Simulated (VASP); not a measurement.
# A VASP study of ZnP2Pd2 (vdW-DF-cx): structure first, properties next, part 2 of 4

Wanted: the relaxed cell of ZnP2Pd2 and its properties. The cell is invented: it takes the structure of a Materials Project entry for EuP2Pd2 (space group 139 there), with some of its atoms replaced by other elements, volume scaled by an estimate. It may not be a known or stable phase.

VASP 6.6.1; vdW-DF-cx; plane waves and PAW (Pd, Zn, P); invented cell.

So far. Step 2 (Rough relaxation of the start cell): It ends with a largest force of 0.018 eV/Å and a pressure of 0.31 GPa. The relaxed cell has a = 4.257, c = 8.688 Å (conventional setting).

## (3) Relaxing cell and atoms (vdW-DF-cx)

Properties are meant for the cell that this level of theory prefers, so cell and atoms are relaxed first (ISIF = 3) until forces and stress are small; EDIFFG sets the threshold.

INCAR

```
SYSTEM = ZnP2Pd2
PREC = Accurate
ENCUT = 400
EDIFF = 1E-06
NELM = 100
ISMEAR = 0
SIGMA = 0.05
LREAL = .FALSE.
ALGO = Normal
GGA = CX
AGGAC = 0
LUSE_VDW = .TRUE.
LASPH = .TRUE.
NBANDS = 27
LORBIT = 11
LWAVE = .FALSE.
LCHARG = .FALSE.
KPAR = 2
IBRION = 2
NSW = 60
ISIF = 3
EDIFFG = -0.01
```

POSCAR

```
ZnP2Pd2
1.0
   -2.1285361099      2.1285361099      4.3437914161
    2.1285361099     -2.1285361099      4.3437914161
    2.1285361099      2.1285361099     -4.3437914161
Pd Zn P
2 1 2
Direct
    0.2500000000      0.7500000000      0.5000000000
    0.7500000000      0.2500000000      0.5000000000
    0.0000000000      0.0000000000      0.0000000000
    0.3778216430      0.3778216430      0.0000000000
    0.6221783570      0.6221783570      0.0000000000
```

KPOINTS

```
Automatic mesh
0
Gamma
9 9 9
0 0 0
```

Potentials, in the order of the species: Pd, Zn and P (PBE family, release 64).

The run is started by

```sh
mpirun -np 2 vasp_std
```

Output:

```text
[banner, memory and clock lines left out]
running    2 mpi-ranks, on    1 nodes
 distrk:  each k-point on    1 cores,    2 groups
 distr:  one band on    1 cores,    1 groups

 POSCAR found type information on POSCAR PdZnP
 POSCAR found :  3 types and       5 ions
 [... a notice as in an earlier step ...]

 [... a notice as in an earlier step ...]

 LDA part: xc-table for (Slater+PW92), standard interpolation
 POSCAR, INCAR and KPOINTS ok, starting setup
 FFT: planning ... GRIDC
 FFT: planning ... GRID_SOFT
 FFT: planning ... GRID
 WAVECAR not read
 entering main loop
       N       E                     dE             d eps       ncg     rms          rms(c)
DAV:   1     0.265292679271E+03    0.26529E+03   -0.17440E+04  4050   0.142E+03
DAV:   2     0.532692859119E+01   -0.25997E+03   -0.25079E+03  4183   0.329E+02
DAV:   3    -0.132430560076E+02   -0.18570E+02   -0.18138E+02  4867   0.925E+01
DAV:   4    -0.136440423527E+02   -0.40099E+00   -0.39963E+00  4745   0.132E+01
DAV:   5    -0.136518121393E+02   -0.77698E-02   -0.77677E-02  4886   0.192E+00    0.164E+01
DAV:   6    -0.126875680719E+02    0.96424E+00   -0.50972E+00  5126   0.291E+01    0.949E+00
DAV:   7    -0.125504123270E+02    0.13716E+00   -0.12400E+00  4673   0.103E+01    0.518E+00
DAV:   8    -0.125106039447E+02    0.39808E-01   -0.21784E-01  5036   0.661E+00    0.113E+00
DAV:   9    -0.125068487388E+02    0.37552E-02   -0.20330E-02  5319   0.274E+00    0.282E-01
DAV:  10    -0.125066925636E+02    0.15618E-03   -0.30585E-03  4476   0.403E-01    0.140E-01
DAV:  11    -0.125067051460E+02   -0.12582E-04   -0.35455E-04  4683   0.144E-01    0.547E-02
DAV:  12    -0.125067015407E+02    0.36053E-05   -0.40179E-05  4626   0.665E-02    0.993E-03
DAV:  13    -0.125067015759E+02   -0.35217E-07   -0.31920E-06  4220   0.165E-02
   1 F= -.12506702E+02 E0= -.12504988E+02  d E =-.125067E+02
 curvature:   0.00 expect dE= 0.000E+00 dE for cont linesearch  0.000E+00
 trial: gam= 0.00000 g(F)=  0.664E-05 g(S)=  0.648E-03 ort = 0.000E+00 (trialstep = 0.100E+01)
 search vector abs. value=  0.655E-03
 bond charge predicted
       N       E                     dE             d eps       ncg     rms          rms(c)
DAV:   1    -0.125111503359E+02   -0.44488E-02   -0.94104E-02  4316   0.326E+00    0.475E-01
DAV:   2    -0.125076353485E+02    0.35150E-02   -0.18858E-02  4355   0.176E+00    0.206E-01
DAV:   3    -0.125070822250E+02    0.55312E-03   -0.14452E-03  5041   0.404E-01    0.114E-01
DAV:   4    -0.125069166734E+02    0.16555E-03   -0.45916E-04  4483   0.152E-01    0.382E-02
DAV:   5    -0.125068979136E+02    0.18760E-04   -0.29790E-05  4991   0.738E-02    0.184E-02
DAV:   6    -0.125068942698E+02    0.36438E-05   -0.11046E-05  5669   0.271E-02    0.678E-03
DAV:   7    -0.125068942586E+02    0.11229E-07   -0.16469E-06  2987   0.984E-03
   2 F= -.12506894E+02 E0= -.12505074E+02  d E =-.192683E-03
[... from here on, the cycles between the ionic steps are left out ...]
   3 F= -.12506919E+02 E0= -.12505129E+02  d E =-.217000E-03
   4 F= -.12506919E+02 E0= -.12505121E+02  d E =-.217326E-03
   5 F= -.12507209E+02 E0= -.12505275E+02  d E =-.290184E-03
   6 F= -.12508002E+02 E0= -.12505810E+02  d E =-.108316E-02
   7 F= -.12509794E+02 E0= -.12507492E+02  d E =-.287480E-02
   8 F= -.12513641E+02 E0= -.12512561E+02  d E =-.672213E-02
   9 F= -.12513257E+02 E0= -.12511850E+02  d E =-.633798E-02
  10 F= -.12513827E+02 E0= -.12512667E+02  d E =-.690792E-02
  11 F= -.12511939E+02 E0= -.12510875E+02  d E =0.188755E-02
 trial-energy change:    0.001888  1 .order    0.001818   -0.000550    0.004185
 step:   0.5000(harm=  0.5396)  dis= 0.00008  next Energy=   -12.513856 (dE=-0.295E-04)
 bond charge predicted
       N       E                     dE             d eps       ncg     rms          rms(c)
DAV:   1    -0.125421591450E+02   -0.30220E-01   -0.43293E-01  4278   0.766E+00    0.116E+00
DAV:   2    -0.125181627173E+02    0.23996E-01   -0.15350E-01  4344   0.447E+00    0.507E-01
DAV:   3    -0.125146038212E+02    0.35589E-02   -0.11311E-02  4452   0.125E+00    0.245E-01
DAV:   4    -0.125139547386E+02    0.64908E-03   -0.18631E-03  4441   0.233E-01    0.869E-02
DAV:   5    -0.125138627884E+02    0.91950E-04   -0.10130E-04  5671   0.146E-01    0.411E-02
DAV:   6    -0.125138459117E+02    0.16877E-04   -0.51424E-05  5856   0.847E-02    0.115E-02
DAV:   7    -0.125138472358E+02   -0.13241E-05   -0.15197E-05  4248   0.453E-02    0.544E-03
DAV:   8    -0.125138469358E+02    0.30000E-06   -0.10851E-06  2109   0.220E-02
  12 F= -.12513847E+02 E0= -.12512699E+02  d E =-.201158E-04
 curvature:  -0.28 expect dE=-0.243E-05 dE for cont linesearch -0.156E-05
 trial: gam= 0.00000 g(F)=  0.593E-06 g(S)=  0.817E-05 ort =-0.261E-04 (trialstep = 0.382E+01)
 search vector abs. value=  0.877E-05
 reached required accuracy - stopping structural energy minimisation
```

Wall time 12 min (2 MPI ranks of Intel Xeon 6975P-C (Granite Rapids), shared host); peak memory 1.1 GiB.

From OUTCAR (step 3):

```text
  LATTYP: Found a body centered tetragonal cell.
 ALAT       =     4.2570722198
 C/A-ratio  =     2.0407412380

The static configuration has the point symmetry D_4h.

 Found     75 irreducible k-points:

   k-points           NKPTS =     75   k-points in BZ     NKDIM =     75   number of bands    NBANDS=     27

   dimension x,y,z NGX =    36 NGY =   36 NGZ =   36
   dimension x,y,z NGXF=    72 NGYF=   72 NGZF=   72

   ENCUT  =  400.0 eV  29.40 Ry    5.42 a.u.   8.62  8.62  8.62*2*pi/ulx,y,z

   NELECT =      42.0000    total number of electrons

 E-fermi :   8.0977

 k-point     1 :       0.0000    0.0000    0.0000
  band No.  band energies     occupation
    ...
     17       5.1446      2.00000
     18       5.9091      2.00000
     19       6.6095      2.00000
     20       6.6095      2.00000
     21       7.8316      2.00000
     22       8.1252      0.43683
     23       8.1252      0.43683
     24      10.3911      0.00000
     25      11.2658      0.00000
     26      11.8308      0.00000
    ...

 k-point     2 :       0.1111    0.0000    0.0000
  band No.  band energies     occupation
    ...
     18       5.5913      2.00000
     19       6.0927      2.00000
     20       6.9287      2.00000
     21       7.9495      1.99997
     22       8.0408      1.89257
     23       8.1894      0.00951
     24      10.6122      0.00000
     25      10.9469      0.00000
     26      12.1605      0.00000
     27      12.2605      0.00000

Total vdW correction in eV:      7.3379284

  Total        0.0191114      0.0191114      0.0107925      0.0000000      0.0000000      0.0000000
  in kB        0.3886755      0.3886755      0.2194907      0.0000000      0.0000000      0.0000000
  external PRESSURE =       0.3322806 kB  Pullay stress =       0.0000000 kB

  energy-cutoff  :      400.00
  volume of cell :       78.78
      direct lattice vectors                 reciprocal lattice vectors
    -2.163427044  2.163427044  4.207965280     0.000000000  0.231114796  0.118822273
     2.163427044 -2.163427044  4.207965280     0.231114796  0.000000000  0.118822273
     2.163427044  2.163427044 -4.207965280     0.231114796  0.231114796  0.000000000

 POSITION                                       TOTAL-FORCE (eV/Angst)
 -----------------------------------------------------------------------------------
      2.16343      0.00000      2.10398         0.000000      0.000000     -0.000000
      0.00000      2.16343      2.10398         0.000000      0.000000     -0.000000
      2.16343      2.16343     -4.20797         0.000000      0.000000     -0.000000
      0.00000      0.00000      3.14562        -0.000000     -0.000000      0.002480
      0.00000      0.00000      5.27031        -0.000000     -0.000000     -0.002480
 -----------------------------------------------------------------------------------
    total drift:                               -0.000000      0.000000     -0.000000

  FREE ENERGIE OF THE ION-ELECTRON SYSTEM (eV)
  ---------------------------------------------------
  free  energy   TOTEN  =       -12.5138469358 eV

  energy  without entropy=      -12.5115517213  energy(sigma->0) =      -12.51269933

Total vdW correction in eV:      7.3379322

 total charge
# of ion       s       p       d       tot
------------------------------------------
    1        0.487   0.589   8.592   9.668
    2        0.487   0.589   8.592   9.668
    3        0.576   0.242   9.761  10.579
    4        1.036   1.400   0.000   2.436
    5        1.036   1.400   0.000   2.436
--------------------------------------------------
tot          3.622   4.221  26.944  34.788

[... 2 parts as in an earlier step ...]

[... 7 further parts left out ...]
```

The steps of the relaxation:

```tsv
step	energy less that of the first step (eV)	largest force (eV/Å)	pressure (GPa)	volume (Å³)
1	0.0000	0.0083	0.20	78.72
2	-0.0002	0.0555	-0.17	78.95
3	-0.0002	0.0371	-0.05	78.88
4	-0.0002	0.0425	-0.12	78.90
5	-0.0005	0.0418	-0.10	78.90
6	-0.0013	0.0431	-0.07	78.90
7	-0.0031	0.0504	-0.04	78.89
8	-0.0069	0.0185	-0.10	78.84
9	-0.0066	0.0139	-0.12	78.86
10	-0.0071	0.0061	-0.13	78.85
11	-0.0052	0.0326	0.99	78.20
12	-0.0071	0.0025	0.03	78.78
```

```tsv
conventional cell, symmetrised	before	after	change
a (Å)	4.257	4.327	+1.6 %
b (Å)	4.257	4.327	+1.6 %
c (Å)	8.688	8.416	-3.1 %
volume (Å³/atom)	15.74	15.76	+0.1 %
```

The atoms that moved most (Å, as changes of fractional coordinates times the final cell):

```tsv
atom	dx	dy	dz	length
P4	0.000	0.000	-0.034	0.034
P5	0.000	0.000	0.034	0.034
```

The relaxed structure:

```xyz
5
Lattice="-2.1634 2.1634 4.2080 2.1634 -2.1634 4.2080 2.1634 2.1634 -4.2080" Properties=species:S:1:pos:R:3 pbc="T T T"
Pd    2.1634    0.0000    2.1040
Pd    0.0000    2.1634    2.1040
Zn    0.0000    0.0000    0.0000
P     0.0000    0.0000    3.1456
P     0.0000    0.0000    5.2703
```

This step gave:

```
irreducible k-points            : 75
free energy (TOTEN)             : -12.51 eV
energy at zero smearing         : -12.51 eV
Fermi energy                    : 8.098 eV
pressure                        : 0.03323 GPa
SCF cycles over all ionic steps : 87
```

It ends with a largest force of 0.002 eV/Å and a pressure of 0.03 GPa.

## (4) Density, ELF and potential (vdW-DF-cx)

A single point on the relaxed cell gives a clean self-consistent state, with density, ELF and potential written out.

INCAR, as its differences from that of step 3:

```diff
@@ -16,7 +16,5 @@
 LWAVE = .FALSE.
-LCHARG = .FALSE.
-KPAR = 2
-IBRION = 2
-NSW = 60
-ISIF = 3
-EDIFFG = -0.01
+LCHARG = .TRUE.
+ISIF = 2
+LELF = .TRUE.
+LVHAR = .TRUE.
```

POSCAR

```
ZnP2Pd2
1.0
   -2.1634270442      2.1634270442      4.2079652805
    2.1634270442     -2.1634270442      4.2079652805
    2.1634270442      2.1634270442     -4.2079652805
Pd Zn P
2 1 2
Direct
    0.2500000000      0.7500000000      0.5000000000
    0.7500000000      0.2500000000      0.5000000000
    0.0000000000      0.0000000000      0.0000000000
    0.3737700178      0.3737700178      0.0000000000
    0.6262299822      0.6262299822      0.0000000000
```

KPOINTS is that of step 3.

The run is started by

```sh
mpirun -np 2 vasp_std
```

Output:

```text
[banner, memory and clock lines left out]
running    2 mpi-ranks, on    1 nodes
 distrk:  each k-point on    2 cores,    1 groups
 distr:  one band on    1 cores,    2 groups

 POSCAR found type information on POSCAR PdZnP
 POSCAR found :  3 types and       5 ions
 [... a notice as in an earlier step ...]

 [... a notice as in an earlier step ...]

 LDA part: xc-table for (Slater+PW92), standard interpolation
|                                                                             |
|           W    W    AA    RRRRR   N    N  II  N    N   GGGG   !!!           |
|           W    W   A  A   R    R  NN   N  II  NN   N  G    G  !!!           |
|           W    W  A    A  R    R  N N  N  II  N N  N  G       !!!           |
|           W WW W  AAAAAA  RRRRR   N  N N  II  N  N N  G  GGG   !            |
|           WW  WW  A    A  R   R   N   NN  II  N   NN  G    G                |
|           W    W  A    A  R    R  N    N  II  N    N   GGGG   !!!           |
|                                                                             |
|     The number of bands has been changed from the values supplied in        |
|     The orbitals not found in the WAVECAR file will be initialized with     |
|     random numbers, which is usually adequate. For correlated               |
|     calculations, however, you should redo the groundstate calculation.     |
|     I found NBANDS = 27. Now, NBANDS = 28.                                  |
|                                                                             |

 POSCAR, INCAR and KPOINTS ok, starting setup
 FFT: planning ... GRIDC
 FFT: planning ... GRID_SOFT
 FFT: planning ... GRID
 WAVECAR not read
 entering main loop
       N       E                     dE             d eps       ncg     rms          rms(c)
DAV:   1     0.261927228630E+03    0.26193E+03   -0.17304E+04  4200   0.136E+03
DAV:   2     0.484929570767E+01   -0.25708E+03   -0.24643E+03  4316   0.319E+02
DAV:   3    -0.132723517750E+02   -0.18122E+02   -0.17736E+02  4972   0.894E+01
DAV:   4    -0.136726927740E+02   -0.40034E+00   -0.39865E+00  4848   0.131E+01
DAV:   5    -0.136812056293E+02   -0.85129E-02   -0.85109E-02  4928   0.194E+00    0.162E+01
DAV:   6    -0.127023214033E+02    0.97888E+00   -0.48959E+00  5256   0.282E+01    0.935E+00
DAV:   7    -0.125565114392E+02    0.14581E+00   -0.11230E+00  4988   0.992E+00    0.517E+00
DAV:   8    -0.125185091242E+02    0.38002E-01   -0.18958E-01  5020   0.572E+00    0.106E+00
DAV:   9    -0.125150292832E+02    0.34798E-02   -0.17801E-02  5504   0.243E+00    0.270E-01
DAV:  10    -0.125148789052E+02    0.15038E-03   -0.26462E-03  4696   0.399E-01    0.138E-01
DAV:  11    -0.125148924848E+02   -0.13580E-04   -0.33002E-04  4740   0.141E-01    0.538E-02
DAV:  12    -0.125148887838E+02    0.37010E-05   -0.31795E-05  4672   0.536E-02    0.735E-03
DAV:  13    -0.125148887777E+02    0.61223E-08   -0.30891E-06  4344   0.133E-02
   1 F= -.12514889E+02 E0= -.12513741E+02  d E =-.229493E-02
```

Run time: 84 s. Hardware: 2 MPI ranks; peak memory 0.77 GiB; 2.7 min of CPU time.

OUTCAR, selected parts (step 4):

```text
  LATTYP: Found a body centered tetragonal cell.
 ALAT       =     4.3268540884
 C/A-ratio  =     1.9450460748

The static configuration has the point symmetry D_4h.

 Found     75 irreducible k-points:

   k-points           NKPTS =     75   k-points in BZ     NKDIM =     75   number of bands    NBANDS=     28

   ENCUT  =  400.0 eV  29.40 Ry    5.42 a.u.   8.48  8.48  8.48*2*pi/ulx,y,z

   NELECT =      42.0000    total number of electrons

 E-fermi :   8.0977

 k-point     1 :       0.0000    0.0000    0.0000
  band No.  band energies     occupation
    ...
     17       5.1444      2.00000
     18       5.9094      2.00000
     19       6.6094      2.00000
     20       6.6094      2.00000
     21       7.8317      2.00000
     22       8.1251      0.43833
     23       8.1251      0.43832
     24      10.3911      0.00000
     25      11.2658      0.00000
     26      11.8308      0.00000
    ...

 k-point     2 :       0.1111   -0.0000    0.0000
  band No.  band energies     occupation
    ...
     18       5.5915      2.00000
     19       6.0927      2.00000
     20       6.9287      2.00000
     21       7.9495      1.99997
     22       8.0408      1.89272
     23       8.1894      0.00956
     24      10.6122      0.00000
     25      10.9469      0.00000
     26      12.1606      0.00000
     27      12.2607      0.00000
    ...

Total vdW correction in eV:      7.3379356

  Total        0.0291107      0.0291107     -0.0333968      0.0000000      0.0000000      0.0000000
  in kB        0.5920345      0.5920345     -0.6792025      0.0000000      0.0000000      0.0000000
  external PRESSURE =       0.1682888 kB  Pullay stress =       0.0000000 kB

 POSITION                                       TOTAL-FORCE (eV/Angst)
 -----------------------------------------------------------------------------------
      2.16343      0.00000      2.10398         0.000000      0.000000     -0.000000
      0.00000      2.16343      2.10398         0.000000      0.000000     -0.000000
      0.00000      0.00000      0.00000         0.000000      0.000000     -0.000000
      0.00000      0.00000      3.14562        -0.000000     -0.000000      0.001819
      0.00000      0.00000      5.27031        -0.000000     -0.000000     -0.001819
 -----------------------------------------------------------------------------------
    total drift:                               -0.000000      0.000000     -0.000000

  FREE ENERGIE OF THE ION-ELECTRON SYSTEM (eV)
  ---------------------------------------------------
  free  energy   TOTEN  =       -12.5148887777 eV

  energy  without entropy=      -12.5125938502  energy(sigma->0) =      -12.51374131

Total vdW correction in eV:      7.3379759

 total charge
# of ion       s       p       d       tot
------------------------------------------
    1        0.487   0.589   8.592   9.668
    2        0.487   0.589   8.592   9.668
    3        0.576   0.242   9.761  10.579
    4        1.036   1.400   0.000   2.436
    5        1.036   1.400   0.000   2.436
--------------------------------------------------
tot          3.622   4.221  26.945  34.788

[... 3 parts as in an earlier step ...]

[... 7 further parts left out ...]
```

This step gave:

```yaml
scf_cycles: 13
bands: 28
pressure: 0.01683 GPa
```

Valence electrons inside each PAW sphere by angular momentum. Sphere charges, by row:

```tsv
atom	s (e)	p (e)	d (e)	tot (e)
Pd1	0.487	0.589	8.592	9.668
Pd2	0.487	0.589	8.592	9.668
Zn3	0.576	0.242	9.761	10.58
P4	1.036	1.4	0	2.436
P5	1.036	1.4	0	2.436
```

ELF in the ab plane of the cell as run, not the conventional one, at fractional z = 0.000, with atoms of Zn and P within 0.2 Å of it. It is the smooth field of the valence electrons, not physical close to the nuclei.

Values, 14 rows by 14 columns, each cell a mean:
```
0.01 0.04 0.18 0.18 0.19 0.19 0.21 0.22 0.21 0.19 0.18 0.18 0.18 0.04
0.12 0.14 0.20 0.17 0.19 0.28 0.41 0.48 0.45 0.34 0.21 0.16 0.18 0.18
0.19 0.19 0.17 0.14 0.17 0.39 0.64 0.75 0.73 0.61 0.39 0.20 0.16 0.18
0.19 0.18 0.16 0.13 0.17 0.42 0.67 0.72 0.66 0.60 0.57 0.39 0.21 0.18
0.17 0.21 0.25 0.27 0.31 0.49 0.68 0.60 0.33 0.34 0.60 0.61 0.34 0.19
0.17 0.26 0.45 0.57 0.58 0.67 0.79 0.76 0.44 0.33 0.66 0.73 0.45 0.21
0.18 0.30 0.60 0.75 0.68 0.73 0.86 0.88 0.76 0.60 0.72 0.75 0.48 0.22
0.18 0.31 0.64 0.77 0.56 0.48 0.76 0.86 0.79 0.68 0.67 0.64 0.41 0.21
0.17 0.27 0.56 0.71 0.46 0.23 0.48 0.73 0.67 0.49 0.42 0.39 0.28 0.19
0.18 0.20 0.38 0.58 0.54 0.46 0.56 0.68 0.58 0.31 0.17 0.17 0.19 0.19
0.18 0.17 0.21 0.38 0.58 0.71 0.77 0.75 0.57 0.27 0.13 0.14 0.17 0.18
0.19 0.18 0.16 0.21 0.38 0.56 0.64 0.60 0.45 0.25 0.16 0.17 0.20 0.18
0.06 0.16 0.18 0.17 0.20 0.27 0.31 0.30 0.26 0.21 0.18 0.19 0.14 0.04
0.08 0.06 0.19 0.18 0.18 0.17 0.18 0.18 0.17 0.17 0.19 0.19 0.12 0.01
```
Columns run along a (5.2 Å), rows up along b (5.2 Å). Atoms in or near the plane, at fractional coordinates: Zn at (0.00, 0.00), P at (0.37, 0.37), P at (0.63, 0.63).

Electrostatic potential energy in the ab plane of the cell as run, not the conventional one, at fractional z = 0.000, with atoms of Zn and P within 0.2 Å of it. With pseudopotentials it is smooth inside the atoms' cores, unlike the true potential.

Ten even steps from '_' (-84 eV) to '@' (2 eV), each cell a mean:
```
%%%%%%@@@@@@@@@@@@@@@@@@%%%%
%%%%%%@@@@@@@@@@@@@@@@@@@@%%
@@@@@@@@@@@@@@%%%%%%@@@@@@@@
@@@@@@@@@@@@%%==::==##@@@@@@
@@@@@@@@@@@@%%::____==%%@@@@
@@@@@@@@@@@@%%==____::%%@@@@
@@@@@@%%++**%%##==::==%%@@@@
@@@@@@++..__==%%%%%%%%@@@@@@
@@@@@@**______**@@@@@@@@@@@@
@@@@@@%%--__..++@@@@@@@@@@@@
@@@@@@@@%%**++%%@@@@@@@@@@@@
%%@@@@@@@@@@@@@@@@@@@@@@%%%%
%%%%@@@@@@@@@@@@@@@@@@@@%%%%
%%%%%%@@@@@@@@@@@@@@@@@@%%%%
```
Columns run along a (5.2 Å; values clipped at the 3rd and 97th percentile), rows up along b (5.2 Å). Atoms in or near the plane, at fractional coordinates: Zn at (0.00, 0.00), P at (0.37, 0.37), P at (0.63, 0.63).

Valence density in the ab plane of the cell as run, not the conventional one, at fractional z = 0.000, with atoms of Zn and P within 0.2 Å of it. It is the smooth field of the valence electrons, not physical close to the nuclei.

Ten steps, logarithmic in the rise over the least value, from '0' (0 e/Å³) to '9' (17 e/Å³), each cell a mean:
```
98422222222248
65322222222224
22222233332222
22222233333222
22222233123322
22223334213322
22333344433322
22333344333322
22332033322222
22233233322222
22223333222222
32222333222234
75222222222258
97322222222269
```
Columns run along a (5.2 Å), rows up along b (5.2 Å). Atoms in or near the plane, at fractional coordinates: Zn at (0.00, 0.00), P at (0.37, 0.37), P at (0.63, 0.63).

In this run the pressure is 0.02 GPa, small enough to go on.

(Continued in part 3 of 4.)

[Lines on the potential files, build, host, timing and source positions are cut from VASP's logs without a mark.]

[Logs are printed without paths, hosts, clocks, repeated set-up lines and the standing remarks that a program may print on its own settings, such as how far it seeks lower states.]

[Hosts, paths, dates, database ids (printed as entryN), source tags and the programs' standing remarks are cut or masked in the printed files.]

[A measured line is paired with the nearest computed mode of its activity, which favours agreement.]

[In band tables of VASP the shares of atoms and orbitals are scaled to a sum of 1 inside the atoms' spheres.]
